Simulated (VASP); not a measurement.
# Mo24HCl in VASP: single point with PBE+D3(BJ)

Aim: the single point of Mo24HCl with PBE+D3(BJ).

Program: VASP 6.6.1. These are calculated values, not measurements. Logs are shortened: lines on timing, memory, paths and dates and some standing lists are left out, and cuts for length are marked.

**1. The cell of the first run**

The cell holds a slab with vacuum, 26 atoms: a = 6.300 Å, b = 8.184 Å, c = 19.682 Å, α = 90.00°, β = 90.00°, γ = 54.74°.

**2. Single point, PBE+D3(BJ)**

INCAR reads:

```
  ALGO = Normal
  EDIFF = 1E-6
  ENCUT = 400
  GGA = PE
  GGA_COMPAT = F
  ISIF = 2
  ISMEAR = -1
  IVDW = 12
  LASPH = T
  LCHARG = F
  LREAL = F
  LWAVE = F
  NBANDS = 191
  NELM = 120
  NELMDL = -8
  PREC = Accurate
  SIGMA = 0.05
```

KPOINTS reads:

```
k-points
0
Gamma
  2 2 1
```

POSCAR reads:

```
Mo24HCl
1.0
    6.3000000000      0.0000000000      0.0000000000
    4.7250000000      6.6821590000      0.0000000000
    0.0000000000      0.0000000000     19.6821590000
Mo Cl H
24 1 1
Direct
   -0.2500015339      0.3333353786      0.0508074343
    0.2499984661      0.3333353786      0.0508074343
   -0.2500030679      0.6666707572      0.0508074343
    0.2499969321      0.6666707572      0.0508074343
   -0.2500046018      1.0000061357      0.0508074343
    0.2499953982      1.0000061357      0.0508074343
    0.0193614782     -0.0022597487      0.1593676791
    0.5107686399      0.0041603320      0.1607343991
    0.0216182546      0.3349216922      0.1687518122
    0.5107374127      0.3466993228      0.1628327461
   -0.0047519462      0.6782089441      0.1655560246
    0.4959157820      0.6881757827      0.1639149445
   -0.2796944922      0.3751482118      0.2828551482
    0.2311592626      0.3547506128      0.2801013852
   -0.2841311255      0.7156668975      0.2740502198
    0.2476938902      0.6879213739      0.2769259206
   -0.2468490819      1.0168569769      0.2792529011
    0.2231707031      1.0361321842      0.2908522383
   -0.0319269987      0.0322201253      0.3854251965
    0.4843054797      0.0365450747      0.3825342535
   -0.0128913769      0.3498869153      0.3925128336
    0.4528616206      0.3689675747      0.3895101142
   -0.0035684221      0.6713399068      0.3850492215
    0.5052586267      0.6700678628      0.4034567549
    0.4561536718      0.7480067445      0.5406469890
   -0.2609615611      0.8892185894      0.4557426855
```

Potentials or basis: VASP PAW PBE potentials, release 64 (Mo_sv, Cl, H).

The run is started by

```sh
$ cat potpaw_PBE.64/Mo_sv/POTCAR potpaw_PBE.64/Cl/POTCAR potpaw_PBE.64/H/POTCAR > POTCAR
$ mpirun -np 1 vasp_std > vasp.out
```

OUTCAR:

```text
EDIFF = 1E-6
   ENCUT = 400
   GGA = PE
   ISIF = 2
   ISMEAR = -1
   IVDW = 12
   LASPH = T
   LREAL = F
   NELM = 120
   NELMDL = -8
   PREC = Accurate
 IVDW          = 12

 ion  position               nearest neighbor table
   1  0.750  0.333  0.051-  10 2.64   6 2.73   5 2.73   3 2.73   4 2.73   9 2.89   7 3.10   2 3.15
                             2 3.15  12 3.25
   2  0.250  0.333  0.051-   9 2.73   5 2.73   6 2.73   4 2.73   3 2.73  10 2.79   8 3.09   1 3.15
                             1 3.15  11 3.23
   3  0.750  0.667  0.051-  12 2.69   5 2.73   6 2.73   1 2.73   2 2.73  11 2.77   8 3.13   4 3.15
                             4 3.15   9 3.21
   4  0.250  0.667  0.051-   6 2.73   5 2.73   2 2.73   1 2.73  11 2.74  12 2.78  10 3.07   7 3.08
                             3 3.15   3 3.15
   5  0.750  0.000  0.051-   8 2.63   7 2.72   2 2.73   1 2.73   3 2.73   4 2.73  11 3.12   6 3.15
                             6 3.15  10 3.20
   6  0.250  0.000  0.051-   7 2.59   1 2.73   2 2.73   4 2.73   3 2.73   8 2.73  12 3.05   5 3.15
                             5 3.15   9 3.23
   7  0.019  0.998  0.159-  12 2.58   6 2.59  11 2.71   5 2.72   9 2.77  10 2.80  17 2.85  18 2.99
                             4 3.08   1 3.10  16 3.10   8 3.13   8 3.17
   8  0.511  0.004  0.161-   5 2.63  12 2.64  11 2.65   9 2.69   6 2.73  10 2.80  17 2.82  15 2.95
                            18 3.06   2 3.09   3 3.13   7 3.13   7 3.17  14 3.32
   9  0.022  0.335  0.169-  14 2.61   8 2.69  11 2.72   2 2.73   7 2.77  13 2.83  12 2.88   1 2.89
                            18 3.13  10 3.14  10 3.17   3 3.21   6 3.23  15 3.28
  10  0.511  0.347  0.163-   1 2.64  12 2.74  13 2.78  11 2.78   2 2.79   8 2.80   7 2.80  14 2.88
                             4 3.07   9 3.14   9 3.17  17 3.18  16 3.20   5 3.20
  11  0.995  0.678  0.166-   8 2.65  15 2.67   7 2.71   9 2.72  16 2.74   4 2.74   3 2.77  10 2.78
                            12 3.10   5 3.12  14 3.12  17 3.18  12 3.20   2 3.23
  12  0.496  0.688  0.164-   7 2.58   8 2.64  15 2.65   3 2.69  16 2.72  10 2.74   4 2.78   9 2.88
                             6 3.05  11 3.10  13 3.14  11 3.20   1 3.25  18 3.41
  13  0.720  0.375  0.283-  16 2.57  21 2.67  22 2.71  18 2.76  15 2.78  10 2.78  17 2.82   9 2.83
                            19 3.05  24 3.09  14 3.13  12 3.14  14 3.18
  14  0.231  0.355  0.280-  22 2.61   9 2.61  18 2.65  21 2.71  16 2.79  17 2.82  15 2.86  10 2.88
                            20 2.93  23 2.96  11 3.12  13 3.13  13 3.18   8 3.32
  15  0.716  0.716  0.274-  17 2.61  12 2.65  11 2.67  18 2.69  23 2.70  13 2.78  14 2.86   8 2.95
                            24 2.99  20 3.03  16 3.09  16 3.23   9 3.28  21 3.38
  16  0.248  0.688  0.277-  13 2.57  17 2.70  23 2.70  12 2.72  11 2.74  18 2.78  14 2.79  24 2.93
                            22 3.08  15 3.09   7 3.10  19 3.14  10 3.20  15 3.23
  17  0.753  0.017  0.279-  19 2.53  20 2.59  15 2.61  16 2.70  13 2.82  14 2.82   8 2.82   7 2.85
                            18 3.06  23 3.11  10 3.18  11 3.18  22 3.21  18 3.26
  18  0.223  0.036  0.291-  20 2.44  19 2.47  14 2.65  15 2.69  13 2.76  16 2.78  21 2.90   7 2.99
                             8 3.06  17 3.06   9 3.13  17 3.26  24 3.30  12 3.41
  19  0.968  0.032  0.385-  18 2.47  17 2.53  21 2.67  22 2.79  23 2.85  24 2.96  20 3.03  13 3.05
                            16 3.14  20 3.27
  20  0.484  0.037  0.383-  26 1.97  18 2.44  17 2.59  22 2.61  21 2.67  23 2.87  14 2.93  24 2.95
                            15 3.03  19 3.03  19 3.27
  21  0.987  0.350  0.393-  24 2.63  23 2.67  13 2.67  20 2.67  19 2.67  14 2.71  18 2.90  22 3.03
                            22 3.28  15 3.38
  22  0.453  0.369  0.390-  23 2.49  14 2.61  20 2.61  24 2.68  13 2.71  19 2.79  21 3.03  16 3.08
                            17 3.21  21 3.28
  23  0.996  0.671  0.385-  26 2.10  22 2.49  21 2.67  15 2.70  16 2.70  19 2.85  20 2.87  14 2.96
                            17 3.11  24 3.12  24 3.22
  24  0.505  0.670  0.403-  21 2.63  22 2.68  25 2.75  16 2.93  20 2.95  19 2.96  15 2.99  13 3.09
                            23 3.12  23 3.22  18 3.30
  25  0.456  0.748  0.541-  24 2.75
  26  0.739  0.889  0.456-  20 1.97  23 2.10

  LATTYP: Found a simple monoclinic cell.
 ALAT       =     6.3000000000
 B/A-ratio  =     3.1241522222
 C/A-ratio  =     1.0897247232
 COS(beta)  =    -0.2294157365

  Lattice vectors:

 A1 = (   6.3000000000,   0.0000000000,   0.0000000000)
 A2 = (   0.0000000000,   0.0000000000, -19.6821590000)
 A3 = (  -1.5750000000,   6.6821590000,   0.0000000000)

Analysis of symmetry for initial positions (statically):
=====================================================================
 Subroutine PRICEL returns:
 Original cell was already a primitive cell.

 Routine SETGRP: Setting up the symmetry group for a
 simple monoclinic supercell.

 Subroutine GETGRP returns: Found  1 space group operations
 (whereof  1 operations were pure point group operations)
[... 102 lines left out ...]

  Cartesian coordinates                     Fractional coordinates (reciprocal lattice)
     0.079365079 -0.056119586  0.000000000     0.500000000  0.000000000  0.000000000
     0.000000000  0.074826115  0.000000000     0.000000000  0.500000000  0.000000000
     0.000000000  0.000000000  0.050807434     0.000000000  0.000000000  1.000000000

  Length of vectors
     0.097201974  0.074826115  0.050807434

  Shift w.r.t. Gamma in fractional coordinates (k-lattice)
     0.000000000  0.000000000  0.000000000

 Subroutine IBZKPT returns following result:
 ===========================================

 Found      4 irreducible k-points:

 Following reciprocal coordinates:
            Coordinates               Weight
  0.000000  0.000000  0.000000      1.000000
  0.500000  0.000000  0.000000      1.000000
  0.000000  0.500000  0.000000      1.000000
  0.500000  0.500000  0.000000      1.000000
   k-points           NKPTS =      4   k-points in BZ     NKDIM =      4   number of bands    NBANDS=    191
   number of dos      NEDOS =    301   number of ions     NIONS =     26
   total plane-waves  NPLWV = 290304
   dimension x,y,z NGX =    42 NGY =   54 NGZ =  128
   dimension x,y,z NGXF=    84 NGYF=  108 NGZF=  256
   ions per type =              24   1   1
   NGX,Y,Z   is equivalent  to a cutoff of  11.08, 10.97, 10.81 a.u.
   NGXF,Y,Z  is equivalent  to a cutoff of  22.17, 21.94, 21.62 a.u.
 SYSTEM =  unknown system
   PREC   = accura    normal or accurate (medium, high low for compatibility)
   ISTART =      0    job   : 0-new  1-cont  2-samecut
   ICHARG =      2    charge: 1-file 2-atom 10-const
   ISPIN  =      1    spin polarized calculation?
   LNONCOLLINEAR =      F non collinear calculations
   LSORBIT =      F    spin-orbit coupling
   LASPH  =      T    aspherical Exc in radial PAW
   ENCUT  =  400.0 eV  29.40 Ry    5.42 a.u.  10.27 13.35 32.10*2*pi/ulx,y,z
   NELM   =    120;   NELMIN=  2; NELMDL= -8     # of ELM steps
   EDIFF  = 0.1E-05   stopping-criterion for ELM
   LREAL  =      F    real-space projection
   EDIFFG = 0.1E-04   stopping-criterion for IOM
   NSW    =      0    number of steps for IOM
   IBRION =     -1    ionic relax: 0-MD 1-quasi-New 2-CG
   NFREE  =      0    steps in history (QN), initial steepest desc. (CG)
   ISIF   =      2    stress and relaxation
   ISYM   =      2    0-nonsym 1-usesym 2-fastsym
   POTIM  = 0.5000    time-step for ionic-motion
   TEBEG  =    0.0;   TEEND  =   0.0 temperature during run
   PSTRESS=    0.0 pullay stress
   NELECT =     344.0000    total number of electrons
   NUPDOWN=      -1.0000    fix difference up-down
   EMIN   =  10.00;   EMAX   =-10.00  energy-range for DOS
   EFERMI =   0.00;   METHOD = LEGACY
   ISMEAR =    -1;   SIGMA  =   0.05  broadening in eV -4-tet -1-fermi 0-gaus
   EFERMI_NEDOS =   21; number of points for ismear=-14 and -15
   IALGO  =     38    algorithm
   IMIX   =      4    mixing-type and parameters
     AMIX     =   0.40;   BMIX     =  1.00
     AMIX_MAG =   1.60;   BMIX_MAG =  1.00
  volume/ion in A,a.u.               =      31.87       215.06
  Fermi-wavevector in a.u.,A,eV,Ry     =   1.221287  2.307897 20.293649  1.491541
  Thomas-Fermi vector in A             =   2.356474
   LORBIT       =      0    0 simple, 1 ext, 2 COOP (PROOUT), +10 PAW based schemes
   GGA     = PE    functional components
   LHFCALC =     F    Hartree Fock is set to
   AEXX    =    0.0000 exact exchange contribution
   IVDW    =    12    specifies the selected vdW correction
   LEPSILON=     F    determine dielectric tensor
   LRPA    =     F    only Hartree local field effects (RPA)
 non-spin polarized calculation
  energy-cutoff  :      400.00
  volume of cell :      828.57
 maximum number of plane-waves:     15070
 NGX is ok and might be reduce to    42
   NGX = 21   NGY = 27   NGZ = 65

 number of electron     344.0000022 magnetization

 Free energy of the ion-electron system (eV)
  ---------------------------------------------------
  ext. energy  EPLUGINS =         0.00000000
  ---------------------------------------------------
  free energy    TOTEN  =      -253.58269154 eV

  energy without entropy =     -253.40736217  energy(sigma->0) =     -253.49502685

 E-fermi :   3.1510     XC(G=0):  -7.4316

 val. band max:        3.1370462887   @ k =   0.0000   0.0000   0.0000
 cond. band min:       3.1853482286   @ k =   0.0000   0.5000   0.0000
 fundamental gap:      0.0483019399
 Fermi energy:         3.1509805551

 k-point     1 :       0.0000    0.0000    0.0000
  band No.  band energies     occupation
      1     -58.1372      2.00000
      2     -58.0603      2.00000
      3     -58.0088      2.00000
      4     -57.9883      2.00000
      5     -57.9573      2.00000
      6     -57.9389      2.00000
[... 737 lines left out ...]
    183       3.7817      0.00001
    184       3.8233      0.00000
 [bands above 184 left out]

------------------------ aborting loop because EDIFF is reached ----------------------------------------

 Edisp (eV)  -12.89475

 E8    (eV) :    -6.2341

  FORCE on cell =-STRESS in cart. coord.  units (eV):
  Direction    XX          YY          ZZ          XY          YZ          ZX
  --------------------------------------------------------------------------------------
  -------------------------------------------------------------------------------------
  Total     -29.03447   -29.61921   -19.77321    -2.56802    -4.84784     1.50229
  in kB     -56.14284   -57.27354   -38.23470    -4.96568    -9.37408     2.90491
  external pressure =      -50.55 kB  Pullay stress =        0.00 kB

 VOLUME and BASIS-vectors are now :
 -----------------------------------------------------------------------------
  energy-cutoff  :      400.00
  volume of cell :      828.57
      direct lattice vectors                 reciprocal lattice vectors
     6.300000000  0.000000000  0.000000000     0.158730159 -0.112239173  0.000000000
     4.725000000  6.682159000  0.000000000     0.000000000  0.149652231  0.000000000
     0.000000000  0.000000000 19.682159000     0.000000000  0.000000000  0.050807434

 POSITION                                       TOTAL-FORCE (eV/Angst)
 -----------------------------------------------------------------------------------
      6.30000      2.22740      1.00000         0.030622      0.258602      0.979959
      3.15000      2.22740      1.00000         0.143949      0.217196      0.853382
      7.87500      4.45480      1.00000         0.176026      0.167031      0.633057
      4.72500      4.45480      1.00000         0.219514      0.196259      0.536473
      4.72500      0.00004      1.00000         0.067677     -0.019190      0.475021
      1.57500      0.00004      1.00000         0.167537      0.097133      0.303520
[... 18 lines left out ...]
      6.40810      4.99830     10.64110        -0.154735     -0.403390     -2.209987
      8.85750      5.94190      8.97000         0.219867     -0.411160     -0.953463
 -----------------------------------------------------------------------------------
    total drift:                               -0.000226      0.000128     -0.000588

  FREE ENERGIE OF THE ION-ELECTRON SYSTEM (eV)
  ---------------------------------------------------
  free  energy   TOTEN  =      -266.4774429739 eV

  energy  without entropy=     -266.3021136057  energy(sigma->0) =     -266.38977829
```

Wall time 72 min (1 thread of Intel Xeon 8259CL, shared host); peak memory 0.8 GiB.

Results:

```yaml
Free_energy: -266.4774 eV
Largest_force: 3.452 eV/Å
Band_gap_on_the_k_mesh: zero (bands 172 and 173 overlap by 0.58 eV)
Dispersion_energy_per_atom: -0.496 eV
```

Forces on the atoms (eV/Å):
```
Mo   0.031  0.259  0.980
Mo   0.144  0.217  0.853
Mo   0.176  0.167  0.633
Mo   0.220  0.196  0.536
Mo   0.068 -0.019  0.475
Mo   0.168  0.097  0.304
Mo  -0.640  1.335  0.541
Mo   0.038  1.075  0.025
Mo  -1.043  0.632 -1.300
Mo  -0.527 -0.265 -0.189
Mo   0.635 -0.482 -0.949
Mo  -0.089 -1.280 -0.530
Mo   0.373 -1.008 -0.535
Mo   0.726  0.441 -0.522
Mo   0.215 -2.320  1.413
Mo  -0.580 -0.277  0.634
Mo  -0.355  1.041 -0.999
Mo  -0.419 -1.263 -3.185
Mo   0.305 -0.395  1.315
Mo   0.258 -0.851  2.451
Mo  -0.354  0.953 -0.186
Mo   1.573  0.014 -0.057
Mo  -0.438  1.386  0.587
Mo  -0.549  1.162  0.869
Cl  -0.155 -0.403 -2.210
H    0.220 -0.411 -0.953
```

Levels at points of the mesh, in eV from the Fermi level:
| k point | band 169 | band 170 | band 171 | band 172 | band 173 | band 174 | band 175 | band 176 |
| --- | --- | --- | --- | --- | --- | --- | --- | --- |
| (0.00, 0.00, 0.00) | -0.01 | 0.07 | 0.16 | 0.22 | 0.31 | 0.41 | 0.42 | 0.51 |
| (0.50, 0.00, 0.00) | -0.35 | 0.04 | 0.11 | 0.16 | 0.21 | 0.24 | 0.35 | 0.44 |
| (0.00, 0.50, 0.00) | -0.45 | -0.32 | -0.28 | -0.22 | -0.15 | -0.08 | -0.02 | 0.03 |
| (0.50, 0.50, 0.00) | -0.66 | -0.63 | -0.61 | -0.59 | -0.36 | -0.20 | -0.05 | 0.07 |

Caveat: the k points lie up to 0.51 Å⁻¹ apart, too coarse for converged energies and pressures of a metal; the atoms stand as in a frame of molecular dynamics; there is no dipole correction, which matters where the two faces differ.

The gap in the log of VASP goes by the Fermi energy; the results here count the filled bands.